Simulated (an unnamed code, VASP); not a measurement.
# Ge (amorphous Ge): VASP beside the unnamed code, part 2 of 2

One calculation is typed for both programs; each brings its own data sets. How far apart do they land? Of the first pair: The structure shown is the start of the unnamed-code relaxation below; VASP solves that cell, so the two are compared at the walk's first step.

VASP 6.6.1 and the unnamed code.

So far: The starting structure; the unnamed code: relaxation, r2SCAN.

### Step 3. VASP: single point, r2SCAN, start cell, pair 1

Level of this step: r2SCAN; plane waves and PAW (Ge_d) (VASP).

The same cell, functional, mesh and smearing now go to VASP, with its own data sets.

Lines of VASP's logs that name or quote its potential files are left out.

The input, INCAR:

```
SYSTEM = Ge
PREC = Accurate
ENCUT = 450
EDIFF = 1E-06
NELM = 120
ISMEAR = 0
SIGMA = 0.025
LREAL = Auto
ALGO = Normal
METAGGA = R2SCAN
LASPH = .TRUE.
NBANDS = 495
LORBIT = 11
LWAVE = .FALSE.
LCHARG = .FALSE.
ISIF = 2
GGA_COMPAT = .FALSE.
EFERMI = MIDGAP
LMIXTAU = .TRUE.
```

The input, POSCAR:

```
Ge
1.0
   11.0988000000      0.0000000000      0.0000000000
    0.0000000000     11.0988000000      0.0000000000
    0.0000000000      0.0000000000     11.0988000000
Ge
61
Direct
    0.0529877104      0.7577485854      0.1460788554
    0.4247576315      0.8465599885      0.5936407540
    0.5205337514      0.4038274408      0.9632212491
    0.3418027174      0.1917414495      0.7133113490
    0.4479403179      0.1201481241      0.1598100696
    0.9145042707      0.9145943706      0.2094280463
    0.5689714203      0.7950859552      0.2680560061
    0.8343514614      0.6777038959      0.4720330126
    0.6355642051      0.2769758893      0.3388023931
    0.5313637510      0.6722798861      0.6875608174
    0.4244603020      0.9839802501      0.7625689264
    0.9015118752      0.8845640970      0.4265416081
    0.4825566728      0.4837820305      0.6034165856
    0.7107795437      0.8704364436      0.1150214438
    0.6242476664      0.0528795906      0.8239269110
    0.5526903809      0.4651043356      0.3980610516
    0.9639420478      0.3070512127      0.4778174217
    0.3767164018      0.3258640574      0.1182920676
    0.3417036076      0.6835964248      0.9844037193
    0.7461076873      0.7034273976      0.6704508596
    0.0639528598      0.4181983638      0.0510145241
    0.5062709482      0.3299275597      0.7544058817
    0.1838937543      0.2394943598      0.0570962627
    0.2322683533      0.8106642160      0.2699210725
    0.0785760623      0.8107092659      0.9246314917
    0.0476628104      0.0809366778      0.7248441273
    0.4741863985      0.1324377410      0.3730493387
    0.7655872707      0.2133383789      0.5022434858
    0.1387176992      0.6237431074      0.5644844488
    0.7447291599      0.9944588604      0.5224889177
    0.6811997693      0.6220672505      0.3312430173
    0.0838829423      0.0937308538      0.1941290950
    0.3853659855      0.6800104516      0.2014091614
    0.8478844560      0.3646069845      0.8064205139
    0.9903503081      0.5257235016      0.4260460590
    0.2842919955      0.9024308934      0.9291905431
    0.3626157783      0.4770065232      0.2869139006
    0.2116805420      0.3808609940      0.7225105417
    0.0768101056      0.9731322305      0.5296518543
    0.8522813277      0.5869012866      0.8175027931
    0.6939759253      0.2387555411      0.7134645187
    0.5325260389      0.6221032904      0.9056654773
    0.6849208923      0.3219897647      0.1120391394
    0.9341910837      0.9636807583      0.8639132158
    0.9867733449      0.5559700148      0.2024002595
    0.1083991062      0.1542238801      0.4076386636
    0.0147943922      0.2935812881      0.6880833964
    0.7298626879      0.6768299276      0.9907197174
    0.8868886726      0.0806303384      0.0445093163
    0.6481601615      0.0814592569      0.0446354561
    0.1959220817      0.5208220709      0.9022867337
    0.2751468627      0.9849803582      0.1382491801
    0.3037715789      0.2202310160      0.4871607741
    0.7719302988      0.5357696328      0.1540436804
    0.2053915739      0.1143006451      0.8749594551
    0.8816989224      0.2999423361      0.0078657152
    0.2255288860      0.8141330594      0.4954229286
    0.5497711464      0.9363714996      0.4384528057
    0.0623040329      0.6435560601      0.7817692003
    0.2823998991      0.4538869067      0.5128031859
    0.7655962807      0.9151439795      0.7309979457
```

The input, KPOINTS:

```
Automatic mesh
0
Gamma
1 1 1
0 0 0
```

PAW data sets: Ge_d (PBE family, release 64).

Launch:

```sh
export OMP_NUM_THREADS=3
mpirun -np 1 vasp_gam
```

Numbers of over 12 decimals in the logs are rounded to 6 here.

Output:

```text
[banner, memory and clock lines left out]
running    1 mpi-ranks, on    1 nodes
[...]
Offloading initialized ...    1 GPUs detected
[...]
|                                                                             |
|               ----> ADVICE to this user running VASP <----                  |
|                                                                             |
|     You enforced a specific xc type in the INCAR file but a different       |
|     [... a line on the potential file left out ...]
|     I HOPE YOU KNOW WHAT YOU ARE DOING!                                     |
|                                                                             |

 LDA part: xc-table for (None), standard interpolation
 POSCAR, INCAR and KPOINTS ok, starting setup
[...]
entering main loop
       N       E                     dE             d eps       ncg     rms          rms(c)
DAV:   1     0.169160474199E+05    0.16916E+05   -0.32523E+05  1022   0.527E+03
DAV:   2     0.353869315994E+04   -0.13377E+05   -0.12852E+05   990   0.119E+03
DAV:   3    -0.514301633921E+02   -0.35901E+04   -0.34549E+04   990   0.325E+02
DAV:   4    -0.827769082949E+03   -0.77634E+03   -0.71212E+03  1117   0.140E+02
[...]
DAV:  18    -0.828169064707E+03   -0.37783E-05   -0.17116E-05  1060   0.312E-02    0.199E-03
DAV:  19    -0.828169066919E+03   -0.22123E-05   -0.24306E-05   956   0.158E-02    0.174E-03
DAV:  20    -0.828169066566E+03    0.35310E-06   -0.22793E-06   676   0.113E-02
   1 F= -.82816907E+03 E0= -.82816644E+03  d E =-.526263E-02
```

Parts of OUTCAR (step 3):

```text
  Total       41.4643780     19.7443212      0.3588318     -8.8409070     -2.7200644      2.6139151
  in kB       48.5912041     23.1379412      0.4205072    -10.3604669     -3.1875844      3.0631904
  external PRESSURE =      24.0498841 kB  Pullay stress =       0.0000000 kB

 POSITION                                       TOTAL-FORCE (eV/Angst)
 -----------------------------------------------------------------------------------
      0.58810      8.41010      1.62130         0.133531      0.229859     -0.064629
      4.71430      9.39580      6.58870         0.010708     -0.369329      0.070513
      5.77730      4.48200     10.69060         0.246200     -0.042191      0.099487
      3.79360      2.12810      7.91690        -0.008733     -0.221580     -0.087292
      4.97160      1.33350      1.77370         0.371252      0.327538     -0.342651
     10.14990     10.15090      2.32440        -0.082738     -0.339547     -0.258412
      6.31490      8.82450      2.97510        -0.144564     -0.271368     -0.205652
      9.26030      7.52170      5.23900         0.080875     -0.071154     -0.191227
      7.05400      3.07410      3.76030         0.063956     -0.143642     -0.355515
      5.89750      7.46150      7.63110         0.110349      0.099154     -0.100806
      4.71100     10.92100      8.46360        -0.414576      0.267483      0.004435
     10.00570      9.81760      4.73410         0.277092     -0.358159      0.063810
      5.35580      5.36940      6.69720        -0.465921     -0.305360     -0.619403
      7.88880      9.66080      1.27660        -0.300475      0.035592     -0.175639
[...]
-----------------------------------------------------------------------------------
    total drift:                                0.053804      0.055465      0.061207

  FREE ENERGIE OF THE ION-ELECTRON SYSTEM (eV)
  ---------------------------------------------------
  free  energy   TOTEN  =      -828.1690665662 eV

  energy  without entropy=     -828.1638039402  energy(sigma->0) =     -828.16643525

[... 3 further parts left out ...]
[key lines of the parts left out:]
E-fermi :   4.7465
```

The run ends at a pressure of 2.40 GPa, with forces up to 1.7 eV/Å.

### Step 4. Comparison

Known differences besides the potentials themselves: VASP keeps PBE cores, the unnamed code makes them for the functional; the cutoff is 500 eV in the unnamed code and 450 eV in VASP (PREC = Accurate, projectors in real space). Total energies have different zeros and are not compared.

Forces on 9 of the 61 atoms, those with the largest forces and the largest differences (eV/Å; atoms numbered as in POSCAR):

```
atom         unnamed x, y, z            VASP x, y, z
Ge13  -0.467, -0.309, -0.615  -0.466, -0.305, -0.619
Ge19    0.121, -0.102, 0.343    0.097, -0.086, 0.345
Ge23    -0.518, 0.838, 0.322    -0.507, 0.829, 0.331
Ge32     0.640, 0.198, 0.104     0.608, 0.196, 0.096
Ge43     0.917, 1.470, 0.163     0.906, 1.458, 0.159
Ge49   -0.339, 0.733, -0.472   -0.332, 0.719, -0.451
Ge50  -0.095, -0.864, -0.082  -0.095, -0.848, -0.073
Ge52   -0.284, -0.772, 0.241   -0.282, -0.770, 0.238
Ge54   -0.533, -0.658, 0.402   -0.526, -0.683, 0.391
```

The forces differ by 8.9 meV/Å r.m.s., which is 2.9 % of the r.m.s. force of 0.302 eV/Å (both taken over all components).

### Step 5. The unnamed code: relaxation, r2SCAN

This run makes the geometry at which the two programs are then compared.

The structure compared here is the end of the unnamed-code relaxation.

This is the run of step 2 again, met here at its other cell.

### Step 6. VASP: single point, r2SCAN, relaxed atoms in a fixed cell, pair 2

The same cell, functional, mesh and smearing now go to VASP, with its own data sets.

INCAR is that of step 3.

The input, POSCAR:

```
Ge
1.0
   11.0988000000      0.0000000000      0.0000000000
    0.0000000000     11.0988000000      0.0000000000
    0.0000000000      0.0000000000     11.0988000000
Ge
61
Direct
    0.0504300000      0.7689400000      0.1424900000
    0.4291900000      0.8359200000      0.5890200000
    0.5244600000      0.4049700000      0.9716900000
    0.3456400000      0.1889800000      0.7181100000
    0.4520300000      0.1202000000      0.1421300000
    0.9208100000      0.9396900000      0.1976800000
    0.5592000000      0.7939300000      0.2645300000
    0.8388000000      0.6861100000      0.4660200000
    0.6434900000      0.2729800000      0.3315200000
    0.5362900000      0.6650200000      0.6859800000
    0.4047700000      0.9759700000      0.7549900000
    0.9160600000      0.8904900000      0.4196200000
    0.4884800000      0.4741800000      0.6058000000
    0.7080200000      0.8606300000      0.1130800000
    0.6121400000      0.0310000000      0.8079600000
    0.5605200000      0.4592400000      0.4033000000
    0.9678400000      0.3102900000      0.4864500000
    0.3688300000      0.3254500000      0.1182600000
    0.3417100000      0.6856500000      0.9855600000
    0.7490900000      0.6957200000      0.6633900000
    0.0536400000      0.4356600000      0.0469600000
    0.5097600000      0.3236500000      0.7625800000
    0.1666300000      0.2555300000      0.0692500000
    0.2342100000      0.8039200000      0.2694900000
    0.0708700000      0.8148300000      0.9190500000
    0.0562000000      0.0827700000      0.7363600000
    0.4750000000      0.1335300000      0.3601000000
    0.7685600000      0.2110300000      0.5022000000
    0.1374000000      0.6209200000      0.5541000000
    0.7513100000      0.9925100000      0.5155600000
    0.6731800000      0.6316100000      0.3429700000
    0.1091600000      0.0970400000      0.2075000000
    0.3856100000      0.6632600000      0.1989200000
    0.8404800000      0.3551300000      0.8094000000
    0.9842300000      0.5264600000      0.4228700000
    0.2722100000      0.9059600000      0.9344700000
    0.3636000000      0.4698900000      0.2980300000
    0.2100300000      0.3759900000      0.7344300000
    0.0888500000      0.9795900000      0.5390400000
    0.8544000000      0.5824200000      0.8165200000
    0.6899000000      0.2232700000      0.7121700000
    0.5353400000      0.6230800000      0.9088100000
    0.6960700000      0.3531700000      0.1228200000
    0.9220500000      0.9622400000      0.8550000000
    0.9812800000      0.5666100000      0.2051500000
    0.1204200000      0.1572200000      0.4159900000
    0.0142400000      0.2943700000      0.6978000000
    0.7377200000      0.6740400000      0.9901200000
    0.8527700000      0.0870700000      0.0233600000
    0.6341400000      0.0489200000      0.0254700000
    0.1939200000      0.5271100000      0.8968600000
    0.2846200000      0.9753100000      0.1464800000
    0.3148700000      0.2267100000      0.4929700000
    0.7652900000      0.5501600000      0.1680100000
    0.2138500000      0.1300000000      0.8897800000
    0.8794300000      0.3024200000      0.0124200000
    0.2296300000      0.8104200000      0.4917800000
    0.5504800000      0.9404000000      0.4340700000
    0.0614300000      0.6473300000      0.7705200000
    0.2869800000      0.4547400000      0.5332300000
    0.7620900000      0.9044500000      0.7185000000
```

KPOINTS is that of step 3.

Output:

```text
[banner, memory and clock lines left out]
running    1 mpi-ranks, on    1 nodes
[...]
Offloading initialized ...    1 GPUs detected
[...]
[... a notice as in an earlier step ...]

 LDA part: xc-table for (None), standard interpolation
 POSCAR, INCAR and KPOINTS ok, starting setup
[...]
entering main loop
       N       E                     dE             d eps       ncg     rms          rms(c)
DAV:   1     0.169352501169E+05    0.16935E+05   -0.32526E+05  1022   0.527E+03
DAV:   2     0.353894795878E+04   -0.13396E+05   -0.12901E+05   990   0.117E+03
DAV:   3    -0.782882921336E+02   -0.36172E+04   -0.34849E+04   998   0.323E+02
DAV:   4    -0.834387112474E+03   -0.75610E+03   -0.69502E+03  1101   0.139E+02
[...]
DAV:  18    -0.829850628652E+03   -0.24360E-05   -0.38561E-06   828   0.416E-02    0.165E-03
DAV:  19    -0.829850630881E+03   -0.22295E-05   -0.21203E-05   860   0.204E-02    0.283E-03
DAV:  20    -0.829850631022E+03   -0.14072E-06   -0.23123E-06   652   0.571E-03
   1 F= -.82985063E+03 E0= -.82985063E+03  d E =-.291687E-16
```

Hardware: 1 × NVIDIA H100 80GB HBM3 (shared with other runs) with 1 MPI rank × 3 threads of AMD EPYC 7R13 (Zen 3), shared host.

From OUTCAR (step 6):

```text
  Total       35.0237115     20.0248695      3.0496138     -8.8735800      1.0375623      4.7851263
  in kB       41.0435268     23.4667096      3.5737762    -10.3987557      1.2158967      5.6075856
  external PRESSURE =      22.6946709 kB  Pullay stress =       0.0000000 kB

 POSITION                                       TOTAL-FORCE (eV/Angst)
 -----------------------------------------------------------------------------------
      0.55971      8.53431      1.58147        -0.010892      0.029105     -0.005810
      4.76349      9.27771      6.53742        -0.006448     -0.023519     -0.013475
      5.82088      4.49468     10.78459        -0.005267     -0.011859     -0.013364
      3.83619      2.09745      7.97016        -0.016107      0.008621     -0.016716
      5.01699      1.33408      1.57747        -0.003129      0.021437     -0.005221
     10.21989     10.42943      2.19401         0.031397      0.000446      0.030391
      6.20645      8.81167      2.93597        -0.019276      0.026485     -0.001517
      9.30967      7.61500      5.17226         0.025181     -0.013340      0.002336
      7.14197      3.02975      3.67947         0.020113     -0.017925      0.006502
      5.95218      7.38092      7.61355        -0.002731      0.008355      0.007472
      4.49246     10.83210      8.37948        -0.011153     -0.005058      0.014834
     10.16717      9.88337      4.65728         0.014419     -0.013930     -0.026042
      5.42154      5.26283      6.72365        -0.004005     -0.004842      0.002338
      7.85817      9.55196      1.25505        -0.004339     -0.005292     -0.035301
[...]
-----------------------------------------------------------------------------------
    total drift:                                0.032609      0.003837      0.042568

  FREE ENERGIE OF THE ION-ELECTRON SYSTEM (eV)
  ---------------------------------------------------
  free  energy   TOTEN  =      -829.8506310217 eV

  energy  without entropy=     -829.8506310217  energy(sigma->0) =     -829.85063102

[... 2 parts as in an earlier step ...]

[... 1 further part left out ...]
[key lines of the parts left out:]
E-fermi :   4.6729
```

The run ends at a pressure of 2.27 GPa, with forces up to 0.050 eV/Å.

### Step 7. Side by side

Compared:

```csv
quantity,unnamed code,VASP,difference
gap on the k mesh (eV),0.295,0.294,+0.002
```

The largest component of a force difference here is 22 meV/Å. A gap on the mesh is an upper bound, since the band edges may lie between its points.

### Step 8. Summary of results

| Quantity | Value |
| --- | --- |
| r.m.s. force difference (single point, r2SCAN, start cell, pair 1) | 2.9 % of the r.m.s. force |
| difference in gap on the k mesh (single point, r2SCAN, relaxed atoms in a fixed cell, pair 2) | 0.0015 eV |
| r.m.s. force difference (single point, r2SCAN, relaxed atoms in a fixed cell, pair 2) | 8.0 meV/Å |

**Reading.** The r.m.s. force difference is 2.9 % of the r.m.s. force (single point, r2SCAN, start cell, pair 1), at about the 3 % picked in this series as the mark of a large difference. How closely two codes agree says nothing of how well the functional describes the real material.

[Lines on the potential files, build, host, timing and source positions are cut from VASP's logs without a mark.]

[Logs are printed without paths, hosts, clocks, repeated set-up lines and the standing remarks that a program may print on its own settings, such as how far it seeks lower states.]

[Hosts, paths, dates, database ids (printed as entryN), source tags and the programs' standing remarks are cut or masked in the printed files.]

[VASP runs that did not converge can be left out without a line of their own.]
